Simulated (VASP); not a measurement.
# Band-edge properties of Ca2C

Wanted: where the band edges of Ca2C lie, how heavy the carriers are and how strain moves the gap. The cell is generated by rule, not measured, and may not be a known phase.

Method: LDA; plane waves and PAW (C, Ca_sv), in the first sound run; inputs show where later runs differ, in VASP 6.6.1.

Report form: the programs' logs are mostly left out.

The structure was built from a prototype and need not be the compound's stable phase.

### 1. Starting point

The structure is cubic, space group Fm-3m (No. 225). Conventional cell: a = 5.875 Å, b = 5.875 Å, c = 5.875 Å, α = 90.00°, β = 90.00°, γ = 90.00°. C has 8 Ca at 2.54 Å nearest. Nearest to Ca lie 4 C at 2.54 Å. Farther neighbours are not listed.

As a file:

```xyz
3
Lattice="0.0000 2.9377 2.9377 2.9377 0.0000 2.9377 2.9377 2.9377 0.0000" Properties=species:S:1:pos:R:3 pbc="T T T"
C     0.0000    0.0000    0.0000
Ca    1.4688    1.4688    1.4688
Ca    4.4065    4.4065    4.4065
```

### 2. Relaxation of the atoms

The cell is kept as given; the atoms are relaxed first, so that no residual force shifts the band edges.

INCAR reads:

```
SYSTEM = Ca2C
PREC = Accurate
ENCUT = 520
EDIFF = 1E-06
NELM = 100
ISMEAR = 0
SIGMA = 0.02
LREAL = .FALSE.
ALGO = Normal
GGA = CA
NBANDS = 18
LORBIT = 11
LWAVE = .FALSE.
LCHARG = .FALSE.
KPAR = 4
IBRION = 2
NSW = 40
ISIF = 2
EDIFFG = -0.005
```

POSCAR reads:

```
Ca2C
1.0
    0.0000000000      2.9376700000      2.9376700000
    2.9376700000      0.0000000000      2.9376700000
    2.9376700000      2.9376700000      0.0000000000
C Ca
1 2
Direct
    0.0000000000      0.0000000000      0.0000000000
    0.2500000000      0.2500000000      0.2500000000
    0.7500000000      0.7500000000      0.7500000000
```

KPOINTS reads:

```
Automatic mesh
0
Gamma
8 8 8
0 0 0
```

Potentials, in the order of the species: C and Ca_sv (LDA family, release 64).

Run with:

```console
$ mpirun -np 4 vasp_std
```

Wall time 8.4 s (4 MPI ranks of AMD EPYC 7R43, shared host); peak memory 0.54 GiB; 31 s of CPU time.

The run keeps the 48 symmetry operations of its start, so it cannot find a distortion of lower symmetry.

The forces vanish from the start, and no atom moves.

Numbers from this step:

```yaml
scf_cycles: 13
electrons: 24
bands: 18
irreducible_k_points: 29
symmetry_operations: 48
free_energy_toten: -13.62 eV
energy_at_zero_smearing: -13.62 eV
fermi_energy: 4.285 eV
pressure: 9.925 GPa
metallic: yes
```

### 3. Bands on a dense mesh

A dense even mesh and a path are solved together, since either alone can miss a band edge.

INCAR: that of step 2 with these lines changed.

```diff
@@ -10,3 +10,3 @@
 GGA = CA
-NBANDS = 18
+NBANDS = 25
 LORBIT = 11
@@ -15,5 +15,2 @@
 KPAR = 4
-IBRION = 2
-NSW = 40
 ISIF = 2
-EDIFFG = -0.005
```

POSCAR is that of step 2.

KPOINTS reads:

```
Automatic mesh
0
Gamma
12 12 12
0 0 0
```

KPOINTS_OPT reads:

```
Line mode
24
Line-mode
Reciprocal
  0.00000000   0.00000000   0.00000000 GAMMA
  0.50000000   0.00000000   0.50000000 X

  0.50000000   0.00000000   0.50000000 X
  0.50000000   0.25000000   0.75000000 W

  0.50000000   0.25000000   0.75000000 W
  0.37500000   0.37500000   0.75000000 K

  0.37500000   0.37500000   0.75000000 K
  0.00000000   0.00000000   0.00000000 GAMMA

  0.00000000   0.00000000   0.00000000 GAMMA
  0.50000000   0.50000000   0.50000000 L

  0.50000000   0.50000000   0.50000000 L
  0.62500000   0.25000000   0.62500000 U

  0.62500000   0.25000000   0.62500000 U
  0.50000000   0.25000000   0.75000000 W

  0.50000000   0.25000000   0.75000000 W
  0.50000000   0.50000000   0.50000000 L

  0.50000000   0.50000000   0.50000000 L
  0.37500000   0.37500000   0.75000000 K

  0.62500000   0.25000000   0.62500000 U
  0.50000000   0.00000000   0.50000000 X
```

Run with:

```console
$ mpirun -np 4 vasp_std
```

Wall time 59 s (4 MPI ranks); peak memory 0.88 GiB.

Numbers from this step:

```
bands                : 25
irreducible k-points : 72
Fermi energy         : 4.282 eV
```

Electronic bands along the path, in eV, zero at the Fermi level; # counts the bands kept:

| point | #1 | #2 | #3 | #4 | #5 | #6 | #7 | #8 |
| --- | --- | --- | --- | --- | --- | --- | --- | --- |
| Γ | -8.68 | -1.69 | -1.69 | -1.69 | 1.41 | 1.47 | 1.47 | 6.53 |
| 0.52 of the way | -8.09 | -2.58 | -0.81 | -0.81 | 1.45 | 1.96 | 4.21 | 4.60 |
| X | -7.68 | -2.33 | -0.05 | 0.01 | 0.01 | 2.48 | 2.51 | 5.13 |
| 0.48 of the way | -7.66 | -2.05 | -0.38 | -0.04 | 0.03 | 2.70 | 2.74 | 4.84 |
| W | -7.64 | -1.26 | -1.26 | -0.05 | 0.09 | 3.03 | 3.03 | 4.54 |
| 0.48 of the way | -7.65 | -1.61 | -0.92 | -0.11 | 0.16 | 2.99 | 3.02 | 4.35 |
| K | -7.66 | -1.76 | -0.74 | -0.21 | 0.24 | 2.96 | 3.01 | 4.31 |
| 0.48 of the way | -8.04 | -2.17 | -1.10 | -0.95 | 1.75 | 2.41 | 3.25 | 5.25 |
| Γ | -8.68 | -1.69 | -1.69 | -1.69 | 1.41 | 1.47 | 1.47 | 6.53 |
| 0.48 of the way | -8.26 | -2.16 | -1.28 | -1.28 | 1.96 | 1.96 | 3.08 | 4.85 |
| L | -7.81 | -2.05 | -0.70 | -0.70 | 2.70 | 3.03 | 3.03 | 4.73 |
| 0.48 of the way | -7.75 | -1.81 | -0.91 | -0.54 | 1.28 | 3.24 | 3.54 | 3.99 |
| U | -7.66 | -1.76 | -0.74 | -0.21 | 0.24 | 2.96 | 3.01 | 4.31 |
| 0.52 of the way | -7.65 | -1.61 | -0.92 | -0.11 | 0.16 | 2.99 | 3.02 | 4.35 |
| W | -7.64 | -1.26 | -1.26 | -0.05 | 0.09 | 3.03 | 3.03 | 4.54 |
| 0.52 of the way | -7.73 | -1.74 | -0.98 | -0.47 | 1.07 | 3.27 | 3.54 | 3.72 |
| L | -7.81 | -2.05 | -0.70 | -0.70 | 2.70 | 3.03 | 3.03 | 4.73 |
| 0.48 of the way | -7.75 | -1.81 | -0.91 | -0.54 | 1.28 | 3.24 | 3.54 | 3.99 |
| K | -7.66 | -1.76 | -0.74 | -0.21 | 0.24 | 2.96 | 3.01 | 4.31 |
| jump to U | -7.66 | -1.76 | -0.74 | -0.21 | 0.24 | 2.96 | 3.01 | 4.31 |
| 0.48 of the way | -7.67 | -2.16 | -0.22 | -0.05 | 0.02 | 2.62 | 2.67 | 4.87 |
| X | -7.68 | -2.33 | -0.05 | 0.01 | 0.01 | 2.48 | 2.51 | 5.13 |

Of the projections kept (C, Ca), the largest for each band there; the rest of the weight can lie on other orbitals:

```csv
point,#1,#2,#3,#4,#5,#6,#7,#8
Γ,C 0.84,Ca 0.54,Ca 0.54,Ca 0.54,C 0.62,Ca 1.00,Ca 1.00,Ca 0.56
X,C 0.82,Ca 0.53,Ca 0.98,C 0.71,C 0.71,Ca 1.00,Ca 1.00,Ca 1.00
W,C 0.82,C 0.55,C 0.54,C 0.71,Ca 0.88,Ca 0.95,Ca 0.95,Ca 0.96
K,C 0.82,C 0.51,C 0.58,C 0.66,Ca 0.87,Ca 0.92,Ca 1.00,Ca 1.00
Γ,C 0.84,Ca 0.54,Ca 0.54,Ca 0.54,C 0.62,Ca 1.00,Ca 1.00,Ca 0.56
L,C 0.82,Ca 0.53,C 0.58,C 0.58,Ca 0.66,Ca 1.00,Ca 1.00,Ca 0.99
```

At 9.9 GPa the cell is away from the equilibrium volume of this level: left free, it would expand.

### 4. Bands with spin-orbit coupling

This step: LDA, spin-orbit coupling; plane waves and PAW (C, Ca_sv); invented cell (VASP 6.6.1).

Spin-orbit coupling can split and shift the band edges, more so for heavy elements, so the bands are solved again with spinors.

INCAR: that of step 3 with these lines changed.

```diff
@@ -10,3 +10,8 @@
 GGA = CA
-NBANDS = 25
+LNONCOLLINEAR = .TRUE.
+MAGMOM = 0 0 0 0 0 0 0 0 0
+NBANDS = 36
+GGA_COMPAT = .FALSE.
+LASPH = .TRUE.
+LSORBIT = .TRUE.
 LORBIT = 11
```

POSCAR is that of step 3.

KPOINTS reads:

```
Automatic mesh
0
Gamma
8 8 8
0 0 0
```

KPOINTS_OPT: that of step 3 with these lines changed.

```diff
@@ -1,3 +1,3 @@
 Line mode
-24
+16
 Line-mode
```

Run with:

```console
$ mpirun -np 4 vasp_ncl
```

The job ended after 2.5 min (4 MPI ranks; peak memory 1.3 GiB).

LASPH is switched on together with spin-orbit coupling, so the change from the scalar run holds both.

Numbers from this step:

| Property | Result |
| --- | --- |
| SCF cycles | 14 |
| bands | 36 |
| irreducible k-points | 29 |
| free energy (TOTEN) | -13.63 eV |
| energy at zero smearing | -13.63 eV |
| Fermi energy | 4.284 eV |
| pressure | 9.924 GPa |

The spin moment in the PAW sphere vanishes on all atoms.

On-site spin-orbit energy by atom:

```
atom  on-site spin-orbit energy (eV)
  C1                          0.0000
 Ca2                         -0.0064
 Ca3                         -0.0064
```

Electronic bands along the path, in eV, zero at the Fermi level; # counts the bands kept:

| point | #3 | #4 | #5 | #6 | #7 | #8 | #9 | #10 |
| --- | --- | --- | --- | --- | --- | --- | --- | --- |
| Γ | -1.70 | -1.70 | -1.70 | -1.70 | -1.70 | -1.70 | 1.41 | 1.41 |
| 0.53 of the way | -2.59 | -2.59 | -0.80 | -0.80 | -0.78 | -0.78 | 1.42 | 1.42 |
| X | -2.34 | -2.34 | -0.05 | -0.05 | -0.01 | -0.01 | 0.01 | 0.01 |
| 0.47 of the way | -2.07 | -2.07 | -0.37 | -0.37 | -0.04 | -0.04 | 0.03 | 0.03 |
| W | -1.27 | -1.27 | -1.27 | -1.27 | -0.06 | -0.06 | 0.09 | 0.09 |
| 0.47 of the way | -1.61 | -1.61 | -0.93 | -0.93 | -0.12 | -0.12 | 0.16 | 0.16 |
| K | -1.76 | -1.76 | -0.74 | -0.74 | -0.22 | -0.22 | 0.23 | 0.23 |
| 0.53 of the way | -2.21 | -2.21 | -1.22 | -1.22 | -1.04 | -1.04 | 1.79 | 1.79 |
| Γ | -1.70 | -1.70 | -1.70 | -1.70 | -1.70 | -1.70 | 1.41 | 1.41 |
| 0.47 of the way | -2.16 | -2.16 | -1.31 | -1.31 | -1.30 | -1.30 | 1.93 | 1.93 |
| L | -2.06 | -2.06 | -0.72 | -0.72 | -0.70 | -0.70 | 2.70 | 2.70 |
| 0.53 of the way | -1.77 | -1.77 | -0.95 | -0.95 | -0.51 | -0.51 | 1.12 | 1.12 |
| U | -1.76 | -1.76 | -0.74 | -0.74 | -0.22 | -0.22 | 0.23 | 0.23 |
| 0.47 of the way | -1.65 | -1.65 | -0.89 | -0.89 | -0.13 | -0.13 | 0.17 | 0.17 |
| W | -1.27 | -1.27 | -1.27 | -1.27 | -0.06 | -0.06 | 0.09 | 0.09 |
| 0.53 of the way | -1.75 | -1.75 | -0.98 | -0.98 | -0.49 | -0.49 | 1.10 | 1.10 |
| L | -2.06 | -2.06 | -0.72 | -0.72 | -0.70 | -0.70 | 2.70 | 2.70 |
| 0.47 of the way | -1.83 | -1.83 | -0.91 | -0.91 | -0.55 | -0.55 | 1.31 | 1.31 |
| K | -1.76 | -1.76 | -0.74 | -0.74 | -0.22 | -0.22 | 0.23 | 0.23 |
| jump to U | -1.76 | -1.76 | -0.74 | -0.74 | -0.22 | -0.22 | 0.23 | 0.23 |
| 0.53 of the way | -2.20 | -2.20 | -0.19 | -0.19 | -0.04 | -0.04 | 0.00 | 0.00 |
| X | -2.34 | -2.34 | -0.05 | -0.05 | -0.01 | -0.01 | 0.01 | 0.01 |

Of the projections kept (C, Ca), the largest for each band there; the rest of the weight can lie on other orbitals:

```csv
point,#3,#4,#5,#6,#7,#8,#9,#10
Γ,Ca 0.54,Ca 0.54,Ca 0.54,Ca 0.54,Ca 0.54,Ca 0.54,C 0.62,C 0.62
X,Ca 0.53,Ca 0.53,Ca 0.98,Ca 0.98,C 0.71,C 0.71,C 0.71,C 0.71
W,C 0.55,C 0.55,C 0.55,C 0.55,C 0.71,C 0.71,Ca 0.89,Ca 0.89
K,C 0.51,C 0.51,C 0.58,C 0.58,C 0.66,C 0.66,Ca 0.87,Ca 0.87
Γ,Ca 0.54,Ca 0.54,Ca 0.54,Ca 0.54,Ca 0.54,Ca 0.54,C 0.62,C 0.62
L,Ca 0.53,Ca 0.53,C 0.58,C 0.58,C 0.58,C 0.58,Ca 0.66,Ca 0.66
```

### 5. Orbitals for bands with HSE06

This step: PBE; plane waves and PAW (C, Ca_sv); invented cell (VASP 6.6.1).

The hybrid starts from PBE orbitals, which saves many expensive cycles.

INCAR reads:

```
SYSTEM = Ca2C
PREC = Accurate
ENCUT = 520
EDIFF = 1E-05
NELM = 100
ISMEAR = 0
SIGMA = 0.02
LREAL = .FALSE.
ALGO = Normal
GGA = PE
NBANDS = 18
LORBIT = 11
LWAVE = .TRUE.
LCHARG = .FALSE.
KPAR = 4
```

POSCAR is that of step 4.

KPOINTS reads:

```
Automatic mesh
0
Gamma
4 4 4
0 0 0
```

Run with:

```console
$ mpirun -np 4 vasp_std
```

Wall time 4.4 s (4 MPI ranks); peak memory 0.59 GiB; 15 s of CPU time.

The k-mesh is coarse for a metal. The PAW data sets were made with LDA, a small mismatch for this functional.

Numbers from this step:

```yaml
scf_cycles: 13
bands: 18
irreducible_k_points: 8
free_energy_toten: -11.50 eV
energy_at_zero_smearing: -11.50 eV
fermi_energy: 4.554 eV
pressure: 16.14 GPa
```

### 6. Bands with HSE06

This step: HSE06; plane waves and PAW (C, Ca_sv); invented cell (VASP 6.6.1).

A quarter of screened exact exchange corrects much of the semilocal gap error; its cost forces a coarser mesh.

INCAR reads:

```
SYSTEM = Ca2C
PREC = Accurate
ENCUT = 520
EDIFF = 1E-06
NELM = 100
ISMEAR = 0
SIGMA = 0.02
LREAL = .FALSE.
ALGO = Normal
LHFCALC = .TRUE.
AEXX = 0.25
GGA = PE
HFSCREEN = 0.2
LASPH = .TRUE.
NBANDS = 18
PRECFOCK = Fast
LORBIT = 11
LWAVE = .FALSE.
LCHARG = .FALSE.
KPAR = 4
ISIF = 2
```

POSCAR is that of step 5.

KPOINTS is that of step 5.

KPOINTS_OPT: that of step 4 with these lines changed.

```diff
@@ -1,3 +1,3 @@
 Line mode
-16
+8
 Line-mode
```

The WAVECAR or CHGCAR of an earlier step is read.

Run with:

```console
$ mpirun -np 4 vasp_std
```

Elapsed: 16 min, on 4 MPI ranks; peak memory 1.1 GiB; 65 min of CPU time.

The k-mesh is coarse for exact exchange; levels may shift by about 0.1 eV on a finer one.

Numbers from this step:

```yaml
scf_cycles: 9
free_energy_toten: -12.57 eV
fermi_energy: 4.329 eV
pressure: 16.59 GPa
metallic: no
least_gap_on_mesh_and_path: 0.6206 eV
least_direct_gap_on_mesh_and_path: 0.6208 eV
valence_top_at_k: 0.5, 0.5, 0
conduction_bottom_at_k: 0.5, 0, 0.5
least_direct_gap_at_k: 0.5, 0.5, 0
```

Electronic bands along the path, in eV, zero at the valence-band top; v1 is the highest filled band, c1 the lowest empty one:

| point | v4 | v3 | v2 | v1 | c1 | c2 | c3 | c4 |
| --- | --- | --- | --- | --- | --- | --- | --- | --- |
| Γ | -9.99 | -1.73 | -1.73 | -1.73 | 2.06 | 2.85 | 2.85 | 8.09 |
| 0.57 of the way | -9.25 | -2.74 | -0.70 | -0.70 | 2.22 | 3.52 | 5.67 | 5.70 |
| X | -8.87 | -2.47 | 0.00 | 0.00 | 0.62 | 3.88 | 4.05 | 6.60 |
| 0.43 of the way | -8.86 | -2.23 | -0.33 | -0.06 | 0.73 | 4.07 | 4.23 | 6.30 |
| W | -8.85 | -1.33 | -1.33 | -0.13 | 0.88 | 4.50 | 4.50 | 5.87 |
| 0.43 of the way | -8.86 | -1.68 | -1.00 | -0.15 | 0.94 | 4.41 | 4.56 | 5.72 |
| K | -8.87 | -1.87 | -0.82 | -0.20 | 1.02 | 4.34 | 4.59 | 5.64 |
| 0.57 of the way | -9.46 | -2.34 | -1.29 | -1.14 | 3.06 | 3.44 | 4.25 | 6.17 |
| Γ | -9.99 | -1.73 | -1.73 | -1.73 | 2.06 | 2.85 | 2.85 | 8.09 |
| 0.43 of the way | -9.61 | -2.25 | -1.38 | -1.38 | 3.23 | 3.23 | 3.69 | 6.36 |
| L | -9.04 | -2.30 | -0.71 | -0.71 | 3.82 | 4.30 | 4.30 | 6.23 |
| 0.43 of the way | -8.98 | -2.06 | -0.91 | -0.57 | 2.40 | 4.53 | 5.07 | 5.60 |
| U | -8.87 | -1.87 | -0.82 | -0.20 | 1.02 | 4.34 | 4.59 | 5.64 |
| 0.57 of the way | -8.86 | -1.68 | -1.00 | -0.15 | 0.94 | 4.41 | 4.56 | 5.72 |
| W | -8.85 | -1.33 | -1.33 | -0.13 | 0.88 | 4.50 | 4.50 | 5.87 |
| 0.57 of the way | -8.97 | -1.98 | -0.97 | -0.51 | 2.17 | 4.60 | 5.11 | 5.20 |
| L | -9.04 | -2.30 | -0.71 | -0.71 | 3.82 | 4.30 | 4.30 | 6.26 |
| 0.43 of the way | -8.98 | -2.06 | -0.91 | -0.57 | 2.40 | 4.53 | 5.07 | 5.60 |
| K | -8.87 | -1.87 | -0.82 | -0.20 | 1.02 | 4.34 | 4.59 | 5.64 |
| jump to U | -8.87 | -1.87 | -0.82 | -0.20 | 1.02 | 4.34 | 4.59 | 5.64 |
| 0.57 of the way | -8.87 | -2.35 | -0.17 | -0.04 | 0.69 | 3.98 | 4.15 | 6.39 |
| X | -8.87 | -2.47 | 0.00 | 0.00 | 0.62 | 3.88 | 4.05 | 6.60 |

Of the projections kept (C, Ca), the largest for each band there; the rest of the weight can lie on other orbitals:

```
point      v4       v3       v2       v1       c1       c2       c3       c4
    Γ  C 0.85  Ca 0.51  Ca 0.51  Ca 0.51   C 0.63  Ca 1.00  Ca 1.00  Ca 0.58
    X  C 0.83   C 0.51   C 0.71   C 0.71  Ca 0.99  Ca 1.00  Ca 1.00  Ca 1.00
    W  C 0.83   C 0.58   C 0.58   C 0.71  Ca 0.89  Ca 0.96  Ca 0.96  Ca 0.97
    K  C 0.83   C 0.54   C 0.62   C 0.67  Ca 0.88  Ca 0.93  Ca 1.00  Ca 1.00
    Γ  C 0.85  Ca 0.51  Ca 0.51  Ca 0.51   C 0.63  Ca 1.00  Ca 1.00  Ca 0.58
    L  C 0.83   C 0.50   C 0.60   C 0.60  Ca 0.64  Ca 1.00  Ca 1.00  Ca 0.95
```

At this level the gap is 0.62 eV.

### 7. Outcome

```yaml
gap_lda: none
gap_with_spin_orbit_coupling: none
gap_hse06_without_spin_orbit_coupling: 0.621 eV
```

**Reading.** At this level the bands overlap or touch. HSE06, on a coarser mesh, gives 0.62 eV, a gap that the semilocal functional misses. Masses were not obtained, since there is no gap at this level. The strain response was not obtained, since there is no gap at this level.

[Lines on the potential files, build, host, timing and source positions are cut from VASP's logs without a mark.]

[Logs are printed without paths, hosts, clocks, repeated set-up lines and the standing remarks that a program may print on its own settings, such as how far it seeks lower states.]

[Hosts, paths, dates, database ids (printed as entryN), source tags and the programs' standing remarks are cut or masked in the printed files.]

[In band tables of VASP the shares of atoms and orbitals are scaled to a sum of 1 inside the atoms' spheres.]
